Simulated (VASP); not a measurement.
Level of theory: PBE GGA, VASP's PBE PAW potentials (set 64) (plane waves; VASP 6.6.1).

The input files of a VASP run:

File KPOINTS:
```
Automatic mesh
0
Gamma
5 5 5
0 0 0
```

**POSCAR**
```
As
1
    3.6803640000    -1.8800000000     0.0000000000
    3.6803640000     1.8800000000     0.0000000000
    2.7200240000     0.0000000000     3.1114220000
As
2
Direct
  0.2144820000   0.2286300000   0.2326630000
  0.7855180000   0.7713700000   0.7673370000
```

**INCAR**
```
SYSTEM = As
PREC = Accurate
ENCUT = 300
EDIFF = 1E-6
NELM = 100
ALGO = Normal
LREAL = .FALSE.
LASPH = .TRUE.
ISMEAR = 0
SIGMA = 0.2
GGA = PE
LMAXMIX = 4
LWAVE = .FALSE.
LCHARG = .FALSE.
ISIF = 2
```

POTCAR, in this order: As (PBE.64 set). Program: vasp_std.

Output of the run:

File OSZICAR:
```
       N       E                     dE             d eps       ncg     rms          rms(c)
DAV:   1     0.200650951991E+02    0.20065E+02   -0.32141E+03  1142   0.595E+02
DAV:   2    -0.851828915772E+01   -0.28583E+02   -0.27680E+02  1696   0.103E+02
DAV:   3    -0.936686393180E+01   -0.84857E+00   -0.84625E+00  1375   0.205E+01
DAV:   4    -0.937047701712E+01   -0.36131E-02   -0.36122E-02  1404   0.142E+00
DAV:   5    -0.937048530936E+01   -0.82922E-05   -0.82924E-05  1288   0.632E-02    0.347E+00
DAV:   6    -0.935933096786E+01    0.11154E-01   -0.54868E-03  1221   0.565E-01    0.208E+00
DAV:   7    -0.935372156804E+01    0.56094E-02   -0.11995E-02  1182   0.860E-01    0.820E-02
DAV:   8    -0.935385273221E+01   -0.13116E-03   -0.23974E-04  1184   0.113E-01    0.236E-02
DAV:   9    -0.935388605003E+01   -0.33318E-04   -0.39476E-05  1312   0.509E-02    0.103E-02
DAV:  10    -0.935388603253E+01    0.17503E-07   -0.28366E-06  1221   0.113E-02
   1 F= -.93538860E+01 E0= -.93488945E+01  d E =-.998300E-02
```

**OUTCAR**
```
------------------------ aborting loop because EDIFF is reached ----------------------------------------
  FORCE on cell =-STRESS in cart. coord.  units (eV):
  Direction    XX          YY          ZZ          XY          YZ          ZX
  --------------------------------------------------------------------------------------
  Total        1.0268165      1.1604322      1.2911647     -0.3035665     -0.2836506     -0.5231800
  in kB       38.2090185     43.1810110     48.0457190    -11.2960563    -10.5549642    -19.4681281
  external PRESSURE =      43.1452495 kB  Pullay stress =       0.0000000 kB
  volume of cell :       43.06
      direct lattice vectors                 reciprocal lattice vectors
     3.680364000 -1.880000000  0.000000000     0.135856127 -0.265957447 -0.118766251
     3.680364000  1.880000000  0.000000000     0.135856127  0.265957447 -0.118766251
     2.720024000  0.000000000  3.111422000     0.000000000  0.000000000  0.321396455
 POSITION                                       TOTAL-FORCE (eV/Angst)
 -----------------------------------------------------------------------------------
      2.26366      0.02660      0.72391         0.541716     -0.266824     -0.107216
      7.81709     -0.02660      2.38751        -0.541716      0.266824      0.107216
 -----------------------------------------------------------------------------------
    total drift:                                0.000000     -0.000000      0.000000
  FREE ENERGIE OF THE ION-ELECTRON SYSTEM (eV)
  ---------------------------------------------------
  free  energy   TOTEN  =        -9.3538860325 eV

  energy  without entropy=       -9.3439030371  energy(sigma->0) =       -9.34889453
```
(Selected blocks of OUTCAR.)

OUTCAR:
```
 val. band max:        5.5334699436   @ k =   0.2000   0.4000   0.2000

 cond. band min:       5.5775086198   @ k =   0.2000   0.2000   0.4000


 Fermi energy:         5.5651996839

 k-point     1 :       0.0000    0.0000    0.0000
  band No.  band energies     occupation
      1      -9.6389      2.00000
      2      -0.3184      2.00000
      3       2.9826      2.00000
      4       3.2020      2.00000
      5       3.6104      2.00000
      6       6.9700      0.00000
      7       8.0603      0.00000
      8       8.6370      0.00000
      9      12.1829      0.00000

 k-point     2 :       0.2000   -0.0000   -0.0000
  band No.  band energies     occupation
      1      -9.1174      2.00000
      2      -1.8886      2.00000
      3       2.8669      2.00000
      4       2.8873      2.00000
      5       3.6932      2.00000
      6       6.9132      0.00000
      7       7.6372      0.00000
      8       8.0911      0.00000
      9      11.3228      0.00000

 k-point     3 :      -0.0000    0.2000   -0.0000
  band No.  band energies     occupation
      1      -9.1035      2.00000
      2      -1.9732      2.00000
      3       2.6859      2.00000
      4       3.0688      2.00000
      5       3.7821      2.00000
      6       6.9614      0.00000
      7       7.8281      0.00000
      8       7.9901      0.00000
      9      11.1556      0.00000

 k-point     4 :       0.0000    0.0000    0.2000
  band No.  band energies     occupation
      1      -9.1004      2.00000
      2      -1.9900      2.00000
      3       2.6348      2.00000
      4       3.1296      2.00000
      5       3.7854      2.00000
      6       6.9988      0.00000
      7       7.8580      0.00000
      8       7.9596      0.00000
      9      11.1169      0.00000

 k-point     5 :       0.4000   -0.0000   -0.0000
  band No.  band energies     occupation
      1      -7.6906      2.00000
      2      -4.6037      2.00000
      3       2.4740      2.00000
...
```

The structure is a typed As crystal. The cell was not relaxed at this level, atoms are displaced from their ideal sites. The k-mesh is coarse (spacing up to 0.40 per Å, 2π included), so the numbers may not be converged in it.
